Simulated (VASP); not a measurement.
# Ga2BiIO8 (a cell with a defect) in VASP: notebook

The runs below take Ga2BiIO8 (a cell with a defect) through single point, with PBE.

All numbers are computed with VASP 6.6.1; they aren't measurements. Logs are shortened: lines on timing, memory, paths and dates and some standing lists are left out, and cuts for length are marked.

### 1 The crystal as given

The cell holds a defect, 12 atoms: a = 4.052 Å, b = 7.924 Å, c = 5.904 Å, α = 88.34°, β = 91.61°, γ = 75.99°.

The cell was built by a generator and needn't be a form met in nature.

### 2 Single point, PBE

Input file INCAR:

```
PREC = Accurate ; ENCUT = 520
EDIFF = 1E-6 ; ISMEAR = -1
SIGMA = 0.05 ; LREAL = F
LASPH = T ; NELM = 60
ALGO = Fast ; ISIF = 2
LWAVE = F ; LCHARG = T
GGA = PE ; LELF = T
LVHAR = T ; NBANDS = 60
```

Input file KPOINTS:

```
Automatic mesh
0
Gamma
  4 2 3
```

Input file POSCAR:

```
Ga2BiIO8
1.0
    4.0517010000      0.0277100000      0.0568810000
    1.9720260000     -7.6737480000     -0.1170350000
   -0.0819950000     -0.1079600000     -5.9021650000
O Ga I Bi
8 2 1 1
Direct
    0.1905060046      0.6120245793      0.5276633024
    0.8151939297      0.3668099476     -0.0093930882
    0.8046801970      0.3839607019      0.4807615805
    0.1853764877      0.6038320630      0.9710790726
    0.5830934336      0.8241353175      0.7418930614
    0.4242274074      0.1753789264      0.2696800253
    0.9456359918      0.0021099701      0.9805501507
    0.0165799725      0.9864373947      0.4853135053
    0.1061966129      0.8413991884      0.7494847087
    0.9315326064      0.1672922934      0.2504341123
    0.2826884061      0.3895080502      0.7269699381
    0.6271667854      0.6442623619      0.2661798897
```

Potentials or basis: VASP PAW PBE potentials, release 64 (O, Ga_d, I, Bi_d).

Launch:

```sh
$ cat potpaw_PBE.64/O/POTCAR potpaw_PBE.64/Ga_d/POTCAR potpaw_PBE.64/I/POTCAR potpaw_PBE.64/Bi_d/POTCAR > POTCAR
$ mpirun -np 1 vasp_std > vasp.out
```

OUTCAR:

```text
PREC = Accurate
   ENCUT = 520
   EDIFF = 1E-6
   ISMEAR = -1
   LREAL = F
   LASPH = T
   NELM = 60
   ISIF = 2
   GGA = PE

 ion  position               nearest neighbor table
   1  0.191  0.612  0.528-  11 2.04   9 2.24  12 2.43  12 2.68
   2  0.815  0.367  0.991-  10 2.13  11 2.52  11 2.59  12 2.74
   3  0.805  0.384  0.481-  10 2.19  12 2.34  11 2.40  11 2.59
   4  0.185  0.604  0.971-   9 2.21  11 2.23  12 2.55  12 2.86
   5  0.583  0.824  0.742-   9 1.91   9 2.16
   6  0.424  0.175  0.270-  10 2.01  10 2.05
   7  0.946  0.002  0.981-   9 1.91  10 2.08
   8  0.017  0.986  0.485-   9 1.88  10 1.93
   9  0.106  0.841  0.749-   8 1.88   5 1.91   7 1.91   5 2.16   4 2.21   1 2.24
  10  0.932  0.167  0.250-   8 1.93   6 2.01   6 2.05   7 2.08   2 2.13   3 2.19
  11  0.283  0.390  0.727-   1 2.04   4 2.23   3 2.40   2 2.52   2 2.59   3 2.59
  12  0.627  0.644  0.266-   3 2.34   1 2.43   4 2.55   1 2.68   2 2.74   4 2.86

  LATTYP: Found a triclinic cell.
 ALAT       =     5.9037217269
 B/A-ratio  =     2.5767644537
 C/A-ratio  =     1.6968757566
 COS(alpha) =     0.0077203506
 COS(beta)  =     0.6122716251
 COS(gamma) =     0.7685222989

  Lattice vectors:

 A1 = (   0.0819950000,   0.1079600000,   5.9021650000)
 A2 = (   6.1877170000,  -7.4301180000,  11.7441760000)
 A3 = (  -1.8900310000,   7.7817080000,   6.0192000000)

Analysis of symmetry for initial positions (statically):
=====================================================================
 Subroutine PRICEL returns:
 Original cell was already a primitive cell.

 Routine SETGRP: Setting up the symmetry group for a
 triclinic supercell.

 Subroutine GETGRP returns: Found  1 space group operations
 (whereof  1 operations were pure point group operations)
 out of a pool of  2 trial point group operations.

The static configuration has the point symmetry C_1 .

Analysis of symmetry for dynamics (positions and initial velocities):
=====================================================================
 Subroutine PRICEL returns:
 Original cell was already a primitive cell.

 Routine SETGRP: Setting up the symmetry group for a
 triclinic supercell.

 Subroutine GETGRP returns: Found  1 space group operations
 (whereof  1 operations were pure point group operations)
 out of a pool of  2 trial point group operations.

The dynamic configuration has the point symmetry C_1 .

 Subroutine INISYM returns: Found  1 space group operations
 (whereof  1 operations are pure point group operations),
 and found     1 'primitive' translations

----------------------------------------------------------------------------------------

                                     Primitive cell

  volume of cell :     183.7322

  direct lattice vectors                    reciprocal lattice vectors
     4.051701000  0.027710000  0.056881000     0.246440658  0.063401065 -0.004583349
     1.972026000 -7.673748000 -0.117035000     0.000856726 -0.130130374  0.002368390
    -0.081995000 -0.107960000 -5.902165000     0.002358037  0.003191392 -0.169520488

  length of vectors
     4.052194996  7.923950536  5.903721727     0.254506778  0.130154745  0.169566922

  position of ions in fractional coordinates (direct lattice)
     0.190506005  0.612024579  0.527663302
     0.815193930  0.366809948  0.990606912
     0.804680197  0.383960702  0.480761581
     0.185376488  0.603832063  0.971079073
     0.583093434  0.824135318  0.741893061
     0.424227407  0.175378926  0.269680025
     0.945635992  0.002109970  0.980550151
     0.016579972  0.986437395  0.485313505
     0.106196613  0.841399188  0.749484709
     0.931532606  0.167292293  0.250434112
     0.282688406  0.389508050  0.726969938
     0.627166785  0.644262362  0.266179890

  ion indices of the primitive-cell ions
   primitive index   ion index
                 1           1
                 2           2
                 3           3
                 4           4
                 5           5
                 6           6
                 7           7
                 8           8
                 9           9
                10          10
                11          11
                12          12

----------------------------------------------------------------------------------------

 KPOINTS: Automatic mesh

Automatic generation of k-mesh.
 Grid dimensions read from file:
 generate k-points for:    4    2    3

 Generating k-lattice:

  Cartesian coordinates                     Fractional coordinates (reciprocal lattice)
     0.061610165  0.015850266 -0.001145837     0.250000000 -0.000000000  0.000000000
     0.000428363 -0.065065187  0.001184195     0.000000000  0.500000000 -0.000000000
     0.000786012  0.001063797 -0.056506829    -0.000000000 -0.000000000  0.333333333

  Length of vectors
     0.063626695  0.065077372  0.056522307

  Shift w.r.t. Gamma in fractional coordinates (k-lattice)
     0.000000000  0.000000000  0.000000000

 Subroutine IBZKPT returns following result:
 ===========================================

 Found     14 irreducible k-points:

 Following reciprocal coordinates:
            Coordinates               Weight
  0.000000  0.000000  0.000000      1.000000
  0.250000 -0.000000  0.000000      2.000000
  0.500000 -0.000000  0.000000      1.000000
  0.000000  0.500000 -0.000000      1.000000
  0.250000  0.500000 -0.000000      2.000000
  0.500000  0.500000 -0.000000      1.000000
  0.000000 -0.000000  0.333333      2.000000
  0.250000 -0.000000  0.333333      2.000000
  0.500000 -0.000000  0.333333      2.000000
 -0.250000 -0.000000  0.333333      2.000000
  0.000000  0.500000  0.333333      2.000000
  0.250000  0.500000  0.333333      2.000000
  0.500000  0.500000  0.333333      2.000000
 -0.250000  0.500000  0.333333      2.000000
   k-points           NKPTS =     14   k-points in BZ     NKDIM =     14   number of bands    NBANDS=     60
   number of dos      NEDOS =    301   number of ions     NIONS =     12
   total plane-waves  NPLWV =  86400
   dimension x,y,z NGX =    30 NGY =   60 NGZ =   48
   dimension x,y,z NGXF=    60 NGYF=  120 NGZF=   96
   ions per type =               8   2   1   1
   NGX,Y,Z   is equivalent  to a cutoff of  12.31, 12.59, 13.52 a.u.
   NGXF,Y,Z  is equivalent  to a cutoff of  24.62, 25.18, 27.03 a.u.
 SYSTEM =  unknown system
   PREC   = accura    normal or accurate (medium, high low for compatibility)
   ISTART =      0    job   : 0-new  1-cont  2-samecut
   ICHARG =      2    charge: 1-file 2-atom 10-const
   ISPIN  =      1    spin polarized calculation?
   LNONCOLLINEAR =      F non collinear calculations
   LSORBIT =      F    spin-orbit coupling
   LASPH  =      T    aspherical Exc in radial PAW
   ENCUT  =  520.0 eV  38.22 Ry    6.18 a.u.   7.53 14.73 10.98*2*pi/ulx,y,z
   NELM   =     60;   NELMIN=  2; NELMDL= -5     # of ELM steps
   EDIFF  = 0.1E-05   stopping-criterion for ELM
   LREAL  =      F    real-space projection
[... 7 lines left out ...]
   TEBEG  =    0.0;   TEEND  =   0.0 temperature during run
   PSTRESS=    0.0 pullay stress
   NELECT =      96.0000    total number of electrons
   NUPDOWN=      -1.0000    fix difference up-down
   EMIN   =  10.00;   EMAX   =-10.00  energy-range for DOS
   EFERMI =   0.00;   METHOD = LEGACY
   ISMEAR =    -1;   SIGMA  =   0.05  broadening in eV -4-tet -1-fermi 0-gaus
   EFERMI_NEDOS =   21; number of points for ismear=-14 and -15
   IALGO  =     68    algorithm
   IMIX   =      4    mixing-type and parameters
     AMIX     =   0.40;   BMIX     =  1.00
     AMIX_MAG =   1.60;   BMIX_MAG =  1.00
  volume/ion in A,a.u.               =      15.31       103.32
  Fermi-wavevector in a.u.,A,eV,Ry     =   1.318571  2.491738 23.655484  1.738629
  Thomas-Fermi vector in A             =   2.448531
   LORBIT       =      0    0 simple, 1 ext, 2 COOP (PROOUT), +10 PAW based schemes
   GGA     = PE    functional components
   LHFCALC =     F    Hartree Fock is set to
   AEXX    =    0.0000 exact exchange contribution
   IVDW    =     0    specifies the selected vdW correction
   LEPSILON=     F    determine dielectric tensor
   LRPA    =     F    only Hartree local field effects (RPA)
 non-spin polarized calculation
 RMM-DIIS sequential band-by-band and
  energy-cutoff  :      520.00
  volume of cell :      183.73
 maximum number of plane-waves:      4968
   NGX = 15   NGY = 29   NGZ = 21

 number of electron      95.9999996 magnetization

 Free energy of the ion-electron system (eV)
  ---------------------------------------------------
  ext. energy  EPLUGINS =         0.00000000
  ---------------------------------------------------
  free energy    TOTEN  =       -56.70125139 eV

  energy without entropy =      -56.60672696  energy(sigma->0) =      -56.65398917

 E-fermi :   2.7916     XC(G=0):  -9.8512

 val. band max:        2.7881116564   @ k =   0.2500  -0.0000   0.0000
 cond. band min:       2.8017775521   @ k =   0.5000   0.5000  -0.0000
 fundamental gap:      0.0136658957
 Fermi energy:         2.7916019702

 k-point     1 :       0.0000    0.0000    0.0000
  band No.  band energies     occupation
      1     -20.5365      2.00000
      2     -20.4945      2.00000
      3     -20.4611      2.00000
      4     -20.4545      2.00000
      5     -20.4336      2.00000
      6     -16.7520      2.00000
[... 52 lines left out ...]
     59      11.6422      0.00000
     60      12.5296      0.00000

 k-point     2 :       0.2500   -0.0000    0.0000
  band No.  band energies     occupation
      1     -20.5195      2.00000
      2     -20.5012      2.00000
      3     -20.4742      2.00000
      4     -20.4555      2.00000
      5     -20.4318      2.00000
      6     -16.5784      2.00000
[... 52 lines left out ...]
     59      11.5729      0.00000
     60      12.2649      0.00000

 k-point     3 :       0.5000   -0.0000    0.0000
  band No.  band energies     occupation
      1     -20.5179      2.00000
      2     -20.4973      2.00000
      3     -20.4840      2.00000
      4     -20.4548      2.00000
      5     -20.4301      2.00000
      6     -16.3663      2.00000
[... 682 lines left out ...]
     59      11.7010      0.00000
     60      12.1121      0.00000

 k-point    14 :      -0.2500    0.5000    0.3333
  band No.  band energies     occupation
      1     -20.5196      2.00000
      2     -20.5016      2.00000
      3     -20.4750      2.00000
      4     -20.4559      2.00000
      5     -20.4316      2.00000
      6     -16.5109      2.00000
[... 52 lines left out ...]
     59      12.1675      0.00000
     60      12.8507      0.00000

------------------------ aborting loop because EDIFF is reached ----------------------------------------

  FORCE on cell =-STRESS in cart. coord.  units (eV):
  Direction    XX          YY          ZZ          XY          YZ          ZX
  --------------------------------------------------------------------------------------
  -------------------------------------------------------------------------------------
  Total      -14.5617520    -12.6032940    -19.5127070     -0.8564531     -2.6340486     -0.0037941
  in kB     -126.9810357   -109.9029383   -170.1542331     -7.4684216    -22.9693663     -0.0330855
  external PRESSURE =    -135.6794024 kB  Pullay stress =       0.0000000 kB

 VOLUME and BASIS-vectors are now :
 -----------------------------------------------------------------------------
  energy-cutoff  :      520.00
  volume of cell :      183.73
      direct lattice vectors                 reciprocal lattice vectors
     4.051701000  0.027710000  0.056881000     0.246440658  0.063401065 -0.004583349
     1.972026000 -7.673748000 -0.117035000     0.000856726 -0.130130374  0.002368390
    -0.081995000 -0.107960000 -5.902165000     0.002358037  0.003191392 -0.169520488

 POSITION                                       TOTAL-FORCE (eV/Angst)
 -----------------------------------------------------------------------------------
      1.93554     -4.74821     -3.17515         0.027601      0.523315      0.062485
      3.94506     -2.89916     -5.84329         0.027502     -0.010231      0.533400
      3.97808     -2.97602     -2.83670         0.247671     -0.019264     -0.305706
      1.86224     -4.73336     -5.79159         0.356043      0.219671      0.352650
      3.92691     -6.38814     -4.44206         0.574929      0.495639      0.157989
      2.04258     -1.36317     -1.58809        -0.191147     -0.488369     -0.145703
      3.75519     -0.09585     -5.73383         0.385252      0.090941     -0.670687
      1.97266     -7.62161     -2.97891        -0.007339      0.102704      0.622744
      2.02808     -6.53466     -4.51602        -0.816092     -0.514309     -0.613700
      4.08366     -1.28498     -1.44470        -0.256101      0.722910      0.749986
      1.85388     -3.05964     -4.32020        -0.430861     -2.196648     -1.164531
      3.78977     -4.95527     -1.61077         0.082541      1.073642      0.421072
 -----------------------------------------------------------------------------------
    total drift:                               -0.000929      0.001403      0.000003

  FREE ENERGIE OF THE ION-ELECTRON SYSTEM (eV)
  ---------------------------------------------------
  free  energy   TOTEN  =       -56.7012513851 eV

  energy  without entropy=      -56.6067269555  energy(sigma->0) =      -56.65398917
```

Run time: 3.8 min. Hardware: 1 thread of AMD EPYC 9R45 (Zen 5), shared host; peak memory 0.33 GiB.

Results:

- Free energy: -56.7013 eV
- Pressure: -13.6 GPa
- Largest force: 2.523 eV/Å
- Band gap on the k mesh: none (metal or under the smearing width)

Forces in eV/Å, atoms in the order of the input:
```
O    0.028  0.523  0.062
O    0.028 -0.010  0.533
O    0.248 -0.019 -0.306
O    0.356  0.220  0.353
O    0.575  0.496  0.158
O   -0.191 -0.488 -0.146
O    0.385  0.091 -0.671
O   -0.007  0.103  0.623
Ga  -0.816 -0.514 -0.614
Ga  -0.256  0.723  0.750
I   -0.431 -2.197 -1.165
Bi   0.083  1.074  0.421
```

Stress tensor (GPa, compression positive):
```
-12.70  -0.75   0.00
 -0.75 -10.99  -2.30
  0.00  -2.30 -17.02
```

Levels at points of the mesh, in eV from the Fermi level:
| k point | band 44 | band 45 | band 46 | band 47 | band 48 | band 49 | band 50 | band 51 | band 52 | band 53 |
| --- | --- | --- | --- | --- | --- | --- | --- | --- | --- | --- |
| (0.00, 0.00, 0.00) | -0.80 | -0.56 | -0.48 | -0.25 | -0.21 | -0.06 | 0.70 | 1.01 | 1.48 | 2.78 |
| (0.50, 0.00, 0.00) | -0.72 | -0.50 | -0.44 | -0.02 | 0.05 | 0.27 | 0.39 | 0.62 | 2.06 | 3.14 |
| (0.00, 0.50, 0.00) | -0.71 | -0.54 | -0.51 | -0.39 | -0.23 | -0.03 | 0.67 | 0.95 | 1.38 | 2.72 |
| (0.50, 0.50, 0.00) | -0.66 | -0.53 | -0.38 | -0.04 | 0.01 | 0.26 | 0.49 | 0.58 | 2.06 | 3.14 |

Caveat: the k mesh is coarse (spacing up to 0.41 Å⁻¹), so the values aren't converged; spin-orbit coupling is left out, which moves the levels of the heavy elements.

(Part 1 of 2 ends here.)
